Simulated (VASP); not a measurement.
Method: PBE GGA, VASP's PBE PAW potentials (set 64) (plane waves; VASP 6.6.1).

A VASP calculation is set up with these files.

INCAR:
```
SYSTEM = HgPd
PREC = Accurate
ENCUT = 300
EDIFF = 1E-6
NELM = 100
ALGO = Normal
LREAL = .FALSE.
LASPH = .TRUE.
ISMEAR = 1
SIGMA = 0.1
GGA = PE
LMAXMIX = 6
LWAVE = .FALSE.
LCHARG = .FALSE.
ISIF = 2
```

### POSCAR
```
HgPd
3.774770
  0.8110136512   0.0000000000   0.0000000000
  0.0000000000   0.8110136512   0.0000000000
  0.0000000000   0.0000000000   1.0000000000
Hg Pd
1 1
Cartesian
  0.0000000000   0.0000000000   0.0000000000
  0.4055068256   0.4055068256   0.5000000000
```

File KPOINTS:
```
Automatic mesh
0
Gamma
11 11 9
0 0 0
```

POTCAR, in this order: Hg Pd (PBE.64 set). Program: vasp_std.

Problem. What will the output report for the number of irreducible k-points (NKPTS), number of bands (NBANDS), largest plane-wave count, number of space-group operations, FFT grid (NGX, NGY, NGZ)?

Solution. 
- number of irreducible k-points (NKPTS): 105
- number of bands (NBANDS): 15
- largest plane-wave count: 442
- number of space-group operations: 16
- FFT grid (NGX, NGY, NGZ): 18 × 18 × 24

The structure comes from a computed database's HgPd entry (P4/mmm); how it stands against other phases isn't given here. The cell was not relaxed at this level. The run is one of a series of settings (ENCUT = 300 against the base run), some of them coarse on purpose.
